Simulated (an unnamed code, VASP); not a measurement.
# Mo2C: VASP beside the unnamed code

Wanted: the spread between two codes on one cell, functional and k mesh. The cell is taken from a series of runs on this material, whose earlier steps may have relaxed, scaled, displaced or heated it; both programs get it as it stands.

Method: plane waves, with VASP 6.6.1 beside it; PBEsol, in the unnamed code.

## Step 1: Starting point

The cell holds 3 atoms: 1 C and 2 Mo. Cell: a = 2.930 Å, b = 2.953 Å, c = 28.600 Å, α = 90.0°, β = 90.0°, γ = 119.8°. Vacuum lies along c.

Coordinates:

```
C Mo
1.0
     2.93030    0.00000    0.00000
    -1.46515    2.56335    0.00000
     0.00000    0.00000   28.60000
C Mo
1 2
Direct
  0.00000 0.00000 0.34965
  0.33287 0.66573 0.39089
  0.66713 0.33427 0.30841
```

## Step 2: VASP: zone-centre phonons, PBEsol

Second derivatives magnify differences that forces hide, and they need a tight electronic threshold.

Lines of VASP's logs that name or quote its potential files are left out.

Input file INCAR:

```
SYSTEM = Mo2C
PREC = Accurate
ENCUT = 600
EDIFF = 1E-08
NELM = 120
ISMEAR = 1
SIGMA = 0.2
LREAL = .FALSE.
ALGO = Normal
GGA = PS
NBANDS = 22
LASPH = .TRUE.
LORBIT = 11
LWAVE = .FALSE.
LCHARG = .FALSE.
ISIF = 2
IBRION = 8
GGA_COMPAT = .FALSE.
NELMDL = -8
KPAR = 2
```

Input file POSCAR:

```
Mo2C
1.0
    2.9302999378      0.0000000000      0.0000000000
   -1.4651499689      2.5633476634      0.0000000000
    0.0000000000      0.0000000000     28.6000000000
C Mo
1 2
Direct
    0.0000000000      0.0000000000      0.3496503497
    0.3328654884      0.6657309767      0.3908931952
    0.6671345116      0.3342690233      0.3084075041
```

Input file KPOINTS:

```
Automatic mesh
0
Gamma
18 18 1
0 0 0
```

Potentials, in the order of the species: C and Mo_sv (PBE family, release 64).

Started as:

```
> mpirun -np 2 vasp_std
```

Numbers of over 12 decimals in the logs are rounded to 6 here.

Output:

```text
[banner, memory and clock lines left out]
running    2 mpi-ranks, on    1 nodes
 distrk:  each k-point on    1 cores,    2 groups
 distr:  one band on    1 cores,    1 groups

 POSCAR found type information on POSCAR C Mo
 POSCAR found :  2 types and       3 ions
|                                                                             |
|               ----> ADVICE to this user running VASP <----                  |
|                                                                             |
|     You enforced a specific xc type in the INCAR file but a different       |
|     [... a line on the potential file left out ...]
|     I HOPE YOU KNOW WHAT YOU ARE DOING!                                     |
|                                                                             |

 LDA part: xc-table for (Slater+PW92), standard interpolation
 POSCAR, INCAR and KPOINTS ok, starting setup
 FFT: planning ... GRIDC
 FFT: planning ... GRID_SOFT
 FFT: planning ... GRID
 WAVECAR not read
 entering main loop
       N       E                     dE             d eps       ncg     rms          rms(c)
DAV:   1     0.291418783786E+03    0.29142E+03   -0.19128E+04  5380   0.130E+03
DAV:   2    -0.194481716546E+02   -0.31087E+03   -0.30105E+03  5346   0.338E+02
DAV:   3    -0.353118925511E+02   -0.15864E+02   -0.15149E+02  4976   0.690E+01
DAV:   4    -0.358354282279E+02   -0.52354E+00   -0.51402E+00  5160   0.115E+01
DAV:   5    -0.358491695840E+02   -0.13741E-01   -0.13727E-01  4906   0.164E+00
DAV:   6    -0.358498356422E+02   -0.66606E-03   -0.66597E-03  5542   0.303E-01
DAV:   7    -0.358498445066E+02   -0.88645E-05   -0.88645E-05  4964   0.319E-02
DAV:   8    -0.358498446671E+02   -0.16043E-06   -0.16046E-06  5546   0.430E-03    0.377E+01
DAV:   9    -0.308901525305E+02    0.49597E+01   -0.26890E+01  4292   0.340E+01    0.697E+00
DAV:  10    -0.307002937813E+02    0.18986E+00   -0.13374E+00  4466   0.865E+00    0.495E+00
DAV:  11    -0.306518509805E+02    0.48443E-01   -0.19479E-01  4970   0.260E+00    0.432E-01
DAV:  12    -0.306485262178E+02    0.33248E-02   -0.15482E-02  4842   0.679E-01    0.200E-01
DAV:  13    -0.306482521405E+02    0.27408E-03   -0.19781E-03  4994   0.351E-01    0.752E-02
DAV:  14    -0.306485126116E+02   -0.26047E-03   -0.21043E-04  5154   0.765E-02    0.431E-02
[...]
DAV:  21    -0.306498664646E+02   -0.11257E-04   -0.17671E-07  4396   0.108E-03    0.633E-04
DAV:  22    -0.306498857126E+02   -0.19248E-04   -0.83729E-07  3834   0.159E-03    0.453E-04
DAV:  23    -0.306498915914E+02   -0.58789E-05   -0.21584E-07  3984   0.131E-03    0.497E-04
DAV:  24    -0.306498939320E+02   -0.23405E-05   -0.76879E-08  3948   0.735E-04    0.753E-05
DAV:  25    -0.306498946184E+02   -0.68640E-06   -0.18738E-08  3548   0.289E-04    0.396E-05
DAV:  26    -0.306498947525E+02   -0.13411E-06   -0.21489E-09  3126   0.125E-04    0.243E-05
DAV:  27    -0.306498947747E+02   -0.22179E-07   -0.33966E-12  3040   0.673E-05    0.976E-06
DAV:  28    -0.306498947816E+02   -0.69604E-08    0.21154E-10  2872   0.477E-05
   1 F= -.30649895E+02 E0= -.30652162E+02  d E =0.680136E-02
 Linear response reoptimize wavefunctions to high precision
DAV:   1    -0.306498947808E+02    0.79172E-09    0.38839E-10  3040   0.275E-05
DAV:   2    -0.306498947808E+02    0.14552E-10    0.43014E-10  2920   0.981E-06
 Linear response DOF=           6
 Linear response progress:
  Degree of freedom:   1/  6
       N       E                     dE             d eps       ncg     rms          rms(c)
RMM:   1    -0.127114593442E+00   -0.12711E+00    0.51426E-03  8695   0.184E+00
RMM:   2    -0.116288384293E+00    0.10826E-01   -0.11621E-02  6135   0.454E-01    0.300E-01
RMM:   3    -0.116637059791E+00   -0.34868E-03   -0.16822E-03  6243   0.188E-01    0.161E-01
RMM:   4    -0.117552177605E+00   -0.91512E-03   -0.79830E-04  6330   0.137E-01    0.201E-02
RMM:   5    -0.117429935182E+00    0.12224E-03   -0.46268E-05  6702   0.372E-02    0.431E-03
RMM:   6    -0.117425636810E+00    0.42984E-05   -0.49490E-06  7387   0.869E-03    0.188E-03
RMM:   7    -0.117418512471E+00    0.71243E-05   -0.33697E-07  6436   0.242E-03    0.413E-04
RMM:   8    -0.117424397576E+00   -0.58851E-05   -0.56787E-08  7098   0.100E-03    0.165E-04
RMM:   9    -0.117424548000E+00   -0.15042E-06   -0.34716E-09  7246   0.293E-04    0.148E-05
[...]
RMM:   3    -0.116634734122E+00   -0.35206E-03   -0.16362E-03  6183   0.188E-01    0.161E-01
RMM:   4    -0.117598850780E+00   -0.96412E-03   -0.88707E-04  6387   0.143E-01    0.464E-02
RMM:   5    -0.117536635447E+00    0.62215E-04   -0.92344E-05  6026   0.500E-02    0.243E-02
RMM:   6    -0.117407528447E+00    0.12911E-03   -0.19487E-05  5792   0.271E-02    0.425E-03
RMM:   7    -0.117416607187E+00   -0.90787E-05   -0.16052E-06  7298   0.748E-03    0.137E-03
RMM:   8    -0.117415962068E+00    0.64512E-06   -0.10211E-07  6527   0.177E-03    0.315E-04
RMM:   9    -0.117414865354E+00    0.10967E-05   -0.71357E-09  6963   0.554E-04    0.192E-04
RMM:  10    -0.117415739939E+00   -0.87458E-06   -0.11713E-08  6908   0.214E-04    0.435E-05
RMM:  11    -0.117416134924E+00   -0.39498E-06   -0.43231E-09  6889   0.689E-05    0.884E-06
RMM:  12    -0.117416130962E+00    0.39617E-08    0.25896E-09  6723   0.221E-05    0.336E-06
 first order change of Fermi-energy   0.46955E-03
[...]
RMM:   5    -0.544875609529E+00    0.12560E-03   -0.33249E-04 16695   0.790E-02    0.739E-03
RMM:   6    -0.544986886705E+00   -0.11128E-03   -0.29296E-04 15187   0.308E-02    0.427E-03
RMM:   7    -0.545004355041E+00   -0.17468E-04   -0.28613E-04 15685   0.152E-02    0.317E-03
RMM:   8    -0.545101478842E+00   -0.97124E-04   -0.20758E-04 13565   0.123E-02    0.134E-03
RMM:   9    -0.545093159307E+00    0.83195E-05   -0.11681E-04 14513   0.572E-03    0.192E-04
RMM:  10    -0.545093383765E+00   -0.22446E-06   -0.77924E-05 16992   0.303E-03    0.158E-04
RMM:  11    -0.545093728920E+00   -0.34515E-06   -0.48592E-05 15653   0.180E-03    0.117E-04
RMM:  12    -0.545095607017E+00   -0.18781E-05   -0.31210E-05 15332   0.120E-03    0.630E-05
RMM:  13    -0.545097441695E+00   -0.18347E-05   -0.19418E-05 15715   0.795E-04    0.214E-05
RMM:  14    -0.545098262886E+00   -0.82119E-06   -0.12161E-05 16104   0.503E-04    0.570E-06
[...]
RMM:  18    -0.545098633113E+00    0.75988E-07   -0.21561E-06 14220   0.920E-05    0.689E-06
RMM:  19    -0.545098752483E+00   -0.11937E-06   -0.14895E-06 14752   0.660E-05    0.341E-06
RMM:  20    -0.545098670859E+00    0.81624E-07   -0.94115E-07 13565   0.445E-05    0.872E-06
RMM:  21    -0.545098573074E+00    0.97785E-07   -0.65967E-07 14200   0.349E-05    0.154E-05
RMM:  22    -0.545098796280E+00   -0.22321E-06   -0.47058E-07 17803   0.338E-05    0.451E-06
RMM:  23    -0.545098821144E+00   -0.24865E-07   -0.26575E-07 16209   0.158E-05    0.366E-06
RMM:  24    -0.545098882789E+00   -0.61644E-07   -0.17285E-07 15990   0.136E-05    0.755E-07
RMM:  25    -0.545098874929E+00    0.78598E-08   -0.98556E-08 13800   0.774E-06    0.129E-06
 first order change of Fermi-energy  -0.11102E-02
 force on displaced ion       2 direction 1 :  -9.355   0.026  -0.001
 Linear response progress:
  Degree of freedom:   5/  6
       N       E                     dE             d eps       ncg     rms          rms(c)
RMM:   1    -0.755772243757E+00   -0.75577E+00    0.37320E+00  4107   0.208E+01
RMM:   2    -0.549322940789E+00    0.20645E+00   -0.30797E-01  5831   0.397E+00    0.215E-01
RMM:   3    -0.548032854400E+00    0.12901E-02   -0.11295E-02  8015   0.622E-01    0.125E-01
RMM:   4    -0.546606120832E+00    0.14267E-02   -0.18802E-03  8580   0.228E-01    0.409E-02
RMM:   5    -0.546486849344E+00    0.11927E-03   -0.27636E-04  9095   0.735E-02    0.169E-02
RMM:   6    -0.546524423399E+00   -0.37574E-04   -0.72311E-05  8051   0.309E-02    0.108E-02
RMM:   7    -0.546600783971E+00   -0.76361E-04   -0.21998E-05  7703   0.165E-02    0.283E-03
RMM:   8    -0.546645118461E+00   -0.44334E-04    0.26766E-06  8127   0.803E-03    0.173E-03
RMM:   9    -0.546680447658E+00   -0.35329E-04   -0.60971E-06  8017   0.432E-03    0.230E-04
RMM:  10    -0.546678518085E+00    0.19296E-05   -0.51317E-06  8962   0.204E-03    0.147E-04
RMM:  11    -0.546677514926E+00    0.10032E-05   -0.32603E-06  8519   0.104E-03    0.536E-05
RMM:  12    -0.546678222282E+00   -0.70736E-06   -0.23233E-06  8620   0.628E-04    0.276E-05
RMM:  13    -0.546678712797E+00   -0.49051E-06   -0.12274E-06  8620   0.400E-04    0.135E-05
RMM:  14    -0.546678966493E+00   -0.25370E-06   -0.78887E-07  9094   0.245E-04    0.827E-06
RMM:  15    -0.546679320413E+00   -0.35392E-06   -0.44510E-07  8198   0.164E-04    0.357E-06
RMM:  16    -0.546679310180E+00    0.10233E-07   -0.29802E-07  9322   0.984E-05    0.290E-06
RMM:  17    -0.546679479059E+00   -0.16888E-06   -0.15630E-07  8099   0.704E-05    0.155E-06
RMM:  18    -0.546679461449E+00    0.17610E-07   -0.89091E-08  8810   0.417E-05    0.670E-07
RMM:  19    -0.546679483658E+00   -0.22209E-07   -0.49099E-08  8261   0.271E-05    0.656E-07
RMM:  20    -0.546679528468E+00   -0.44810E-07   -0.35997E-08  8026   0.199E-05    0.499E-07
RMM:  21    -0.546679517439E+00    0.11029E-07   -0.20880E-08  6323   0.124E-05    0.322E-07
RMM:  22    -0.546679530651E+00   -0.13212E-07   -0.16837E-08  6425   0.886E-06    0.120E-07
RMM:  23    -0.546679531825E+00   -0.11739E-08   -0.11530E-08  4942   0.607E-06    0.159E-07
 first order change of Fermi-energy  -0.17244E-02
 force on displaced ion       2 direction 2 :  -0.000  -8.874  -0.129
 Linear response progress:
  Degree of freedom:   6/  6
       N       E                     dE             d eps       ncg     rms          rms(c)
RMM:   1    -0.100850889083E+01   -0.10085E+01    0.38198E+00  4156   0.210E+01
RMM:   2    -0.797347108998E+00    0.21116E+00   -0.32855E-01  5808   0.403E+00    0.583E-01
RMM:   3    -0.797597386436E+00   -0.25028E-03   -0.73988E-03  7485   0.571E-01    0.340E-01
RMM:   4    -0.802477502249E+00   -0.48801E-02   -0.81305E-03  7384   0.437E-01    0.479E-01
RMM:   5    -0.796386126492E+00    0.60914E-02   -0.25461E-03  6196   0.264E-01    0.528E-02
RMM:   6    -0.796408701116E+00   -0.22575E-04   -0.35985E-04  7561   0.836E-02    0.127E-02
RMM:   7    -0.796452675589E+00   -0.43974E-04   -0.41732E-05  8174   0.268E-02    0.691E-03
RMM:   8    -0.796497583618E+00   -0.44908E-04   -0.43474E-06  8006   0.111E-02    0.205E-03
RMM:   9    -0.796513888609E+00   -0.16305E-04   -0.29410E-06  8542   0.540E-03    0.882E-04
RMM:  10    -0.796512005014E+00    0.18836E-05    0.39673E-06  8247   0.214E-03    0.322E-04
RMM:  11    -0.796511777628E+00    0.22739E-06    0.98855E-07  8367   0.105E-03    0.108E-04
RMM:  12    -0.796512497599E+00   -0.71997E-06    0.12573E-06  7915   0.673E-04    0.885E-05
RMM:  13    -0.796512300444E+00    0.19716E-06    0.13308E-06  7828   0.382E-04    0.421E-05
RMM:  14    -0.796512996032E+00   -0.69559E-06    0.69919E-07  8049   0.318E-04    0.406E-05
RMM:  15    -0.796513288792E+00   -0.29276E-06    0.47203E-07  8283   0.176E-04    0.198E-05
RMM:  16    -0.796513345602E+00   -0.56809E-07    0.32723E-07  8200   0.117E-04    0.125E-05
RMM:  17    -0.796513460966E+00   -0.11536E-06    0.23875E-07  8235   0.688E-05    0.522E-06
RMM:  18    -0.796513502576E+00   -0.41610E-07    0.18201E-07  8260   0.490E-05    0.312E-06
RMM:  19    -0.796513523504E+00   -0.20928E-07    0.14282E-07  8256   0.322E-05    0.199E-06
RMM:  20    -0.796513548722E+00   -0.25218E-07    0.81844E-08  7264   0.240E-05    0.875E-07
RMM:  21    -0.796513560317E+00   -0.11595E-07    0.73721E-08  7132   0.149E-05    0.459E-07
RMM:  22    -0.796513562031E+00   -0.17145E-08    0.26237E-08  6863   0.118E-05    0.495E-07
 first order change of Fermi-energy  -0.62944E+00
 force on displaced ion       2 direction 3 :   0.000  -0.108 -13.228
 Linear response finished
```

OUTCAR, selected parts (step 2):

```text
ion  position               nearest neighbor table
   1  0.000  0.000  0.350-   2 2.07   2 2.07   3 2.07   3 2.07   2 2.07   3 2.07
   2  0.333  0.666  0.391-   1 2.07   1 2.07   1 2.07   3 2.90   3 2.90   3 2.92
   3  0.667  0.334  0.308-   1 2.07   1 2.07   1 2.07   2 2.90   2 2.90   2 2.92

  LATTYP: Found a base centered orthorhombic cell.
 ALAT       =     2.9302999378
 B/A-ratio  =     1.7495462702
 C/A-ratio  =     9.7600930304

 Subroutine GETGRP returns: Found  4 space group operations
 (whereof  2 operations were pure point group operations)

The static configuration has the point symmetry C_1h.
 The point group associated with its full space group is C_2h.

 Found     91 irreducible k-points:

   k-points           NKPTS =     91   k-points in BZ     NKDIM =     91   number of bands    NBANDS=     22

   dimension x,y,z NGX =    24 NGY =   24 NGZ =  240
   dimension x,y,z NGXF=    48 NGYF=   48 NGZF=  480

   ENCUT  =  600.0 eV  44.10 Ry    6.64 a.u.   5.85  5.90 57.12*2*pi/ulx,y,z

   NELECT =      32.0000    total number of electrons

 k-points in reciprocal lattice and weights: Automatic mesh
   0.00000000  0.00000000  0.00000000       0.003
   0.05555556 -0.00000000  0.00000000       0.012
   0.11111111 -0.00000000  0.00000000       0.012
   0.16666667 -0.00000000  0.00000000       0.012
   0.22222222 -0.00000000  0.00000000       0.012
   0.27777778 -0.00000000  0.00000000       0.012
   0.33333333 -0.00000000  0.00000000       0.012
   0.38888889 -0.00000000  0.00000000       0.012
   0.44444444 -0.00000000  0.00000000       0.012
[...]
0.11111111  0.44444444  0.00000000       0.006
   0.00000000  0.50000000  0.00000000       0.003

 average (electrostatic) potential at core
       1 -57.7654       2 -83.7167       3 -83.7167

  Total        0.6966079     -0.1483479      0.0323187      0.0000000      0.0033794      0.0000000
  in kB        5.1953327     -1.1063851      0.2410343      0.0000000      0.0252037      0.0000000
  external PRESSURE =       1.4433273 kB  Pullay stress =       0.0000000 kB

  energy-cutoff  :      600.00
  volume of cell :      214.83
      direct lattice vectors                 reciprocal lattice vectors
     2.930299938  0.000000000  0.000000000     0.341261994  0.195057427  0.000000000
    -1.465149969  2.563347663  0.000000000     0.000000000  0.390114854  0.000000000
     0.000000000  0.000000000 28.600000000     0.000000000  0.000000000  0.034965035

 POSITION                                       TOTAL-FORCE (eV/Angst)
 -----------------------------------------------------------------------------------
      0.00000      0.00000     10.00000         0.000000      0.000000      0.000000
      0.00000      1.70650     11.17955         0.000000      0.001515      0.033175
      1.46515      0.85685      8.82045        -0.000000     -0.001515     -0.033175
 -----------------------------------------------------------------------------------
    total drift:                               -0.000000     -0.000001     -0.000038

 Eigenvectors and eigenvalues of the dynamical matrix
 ----------------------------------------------------

   1 f  =   20.292433 THz   127.501119 2PiTHz  676.882717 cm-1    83.922723 meV
             X         Y         Z           dx          dy          dz
      0.000000  0.000000 10.000000    -0.000000   -0.163209    0.956264
      0.000000  1.706500 11.179545     0.000000    0.028863   -0.169198
      1.465150  0.856848  8.820455     0.000000    0.028863   -0.169198

   2 f  =   19.544085 THz   122.799106 2PiTHz  651.920492 cm-1    80.827803 meV
             X         Y         Z           dx          dy          dz
      0.000000  0.000000 10.000000    -0.970089   -0.000000   -0.000000
      0.000000  1.706500 11.179545     0.171650   -0.000000    0.000000
      1.465150  0.856848  8.820455     0.171650   -0.000000    0.000000

   3 f  =   19.159520 THz   120.382816 2PiTHz  639.092803 cm-1    79.237373 meV
             X         Y         Z           dx          dy          dz
      0.000000  0.000000 10.000000     0.000000   -0.956277   -0.163270
      0.000000  1.706500 11.179545    -0.000000    0.169160    0.028691
      1.465150  0.856848  8.820455    -0.000000    0.169160    0.028691

   4 f  =    6.578150 THz    41.331735 2PiTHz  219.423461 cm-1    27.205030 meV
             X         Y         Z           dx          dy          dz
      0.000000  0.000000 10.000000    -0.000000    0.000000    0.000000
      0.000000  1.706500 11.179545     0.000000    0.038039    0.706083
      1.465150  0.856848  8.820455    -0.000000   -0.038039   -0.706083

   5 f  =    5.015303 THz    31.512077 2PiTHz  167.292497 cm-1    20.741617 meV
             X         Y         Z           dx          dy          dz
      0.000000  0.000000 10.000000    -0.000000   -0.000000    0.000000
      0.000000  1.706500 11.179545     0.707107    0.000000   -0.000000
      1.465150  0.856848  8.820455    -0.707107   -0.000000    0.000000

   6 f  =    4.843338 THz    30.431592 2PiTHz  161.556374 cm-1    20.030429 meV
             X         Y         Z           dx          dy          dz
      0.000000  0.000000 10.000000     0.000000    0.000000    0.000000
      0.000000  1.706500 11.179545     0.000000   -0.706083    0.038039
      1.465150  0.856848  8.820455    -0.000000    0.706083   -0.038039

   7 f/i=    0.000247 THz     0.001554 2PiTHz    0.008250 cm-1     0.001023 meV
             X         Y         Z           dx          dy          dz
      0.000000  0.000000 10.000000    -0.000000    0.241511   -0.024098
      0.000000  1.706500 11.179545    -0.000000    0.682571   -0.068142
      1.465150  0.856848  8.820455    -0.000000    0.682571   -0.068142

   8 f/i=    0.000776 THz     0.004877 2PiTHz    0.025890 cm-1     0.003210 meV
             X         Y         Z           dx          dy          dz
      0.000000  0.000000 10.000000     0.242750    0.000000   -0.000000
      0.000000  1.706500 11.179545     0.685956    0.000000   -0.000000
      1.465150  0.856848  8.820455     0.685956    0.000000   -0.000000

   9 f/i=    0.005162 THz     0.032431 2PiTHz    0.172173 cm-1     0.021347 meV
             X         Y         Z           dx          dy          dz
      0.000000  0.000000 10.000000     0.000000    0.023849    0.241499
      0.000000  1.706500 11.179545     0.000000    0.068186    0.682573
      1.465150  0.856848  8.820455     0.000000    0.068186    0.682573

 ELASTIC MODULI CONTR FROM IONIC RELAXATION (kBar)
 Direction    XX          YY          ZZ          XY          YZ          ZX
 --------------------------------------------------------------------------------
 XX        -489.4336   -479.2693   -410.6392      0.0000     27.4605     -0.0000
 YY        -479.2693   -487.4209   -415.1424      0.0000    -18.0581     -0.0000
 ZZ        -410.6392   -415.1424   -353.9092      0.0000     -9.3124     -0.0000
 XY           0.0000      0.0000      0.0000     -2.4511     -0.0000     20.8632
 YZ          27.4605    -18.0581     -9.3124     -0.0000   -113.1325      0.0000
 ZX          -0.0000     -0.0000     -0.0000     20.8632      0.0000   -177.5797
 --------------------------------------------------------------------------------
```

(Continued in part 2 of 2.)

[Lines on the potential files, build, host, timing and source positions are cut from VASP's logs without a mark.]

[Logs are printed without paths, hosts, clocks, repeated set-up lines and the standing remarks that a program may print on its own settings, such as how far it seeks lower states.]

[Hosts, paths, dates, database ids (printed as entryN), source tags and the programs' standing remarks are cut or masked in the printed files.]

[VASP runs that did not converge can be left out without a line of their own.]
